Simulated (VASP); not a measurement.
Input:

```xyz
6
Lattice="-2.1300 2.1300 3.2626 2.1300 -2.1300 3.2626 2.1300 2.1300 -3.2626" Properties=species:S:1:pos:R:3 pbc="T T T"
B      2.1300     0.0000     1.6313
P      0.0000     0.0000     0.0000
O      1.0997     0.5907     0.8266
O      0.5907     3.1603    -0.8266
O      1.0303     1.5393     4.0892
O      1.5393    -1.0303     2.4360
```

Method: PBEsol GGA, VASP's PBE PAW potentials (set 64) (plane waves; VASP 6.6.1). Run with 400 eV cut-off, 6×6×6 Γ-centred mesh, Gaussian smearing of 0.010 eV, potentials B P O.

At this cut-off the stress carries a Pulay error, which pulls relaxed volumes low.

Task: Give the force on each atom (eV/Å).

Result: 
| atom | Fx | Fy | Fz |
|---|---|---|---|
| B1 | 0.000 | 0.000 | 0.000 |
| P2 | 0.000 | 0.000 | 0.000 |
| O3 | 0.785 | 1.097 | 0.548 |
| O4 | 1.097 | -0.785 | -0.548 |
| O5 | -0.785 | -1.097 | 0.548 |
| O6 | -1.097 | 0.785 | -0.548 |

Task: Give the stress tensor in GPa (positive for a compressed cell).

Result: 
```
12.27   0.00   0.00
 0.00  12.27   0.00
 0.00   0.00  11.50
```
The pressure is its mean diagonal, 12.01 GPa.

The structure comes from a computed database's BPO4 entry (I-4); how it stands against other phases isn't given here. The cell was not relaxed at this level.
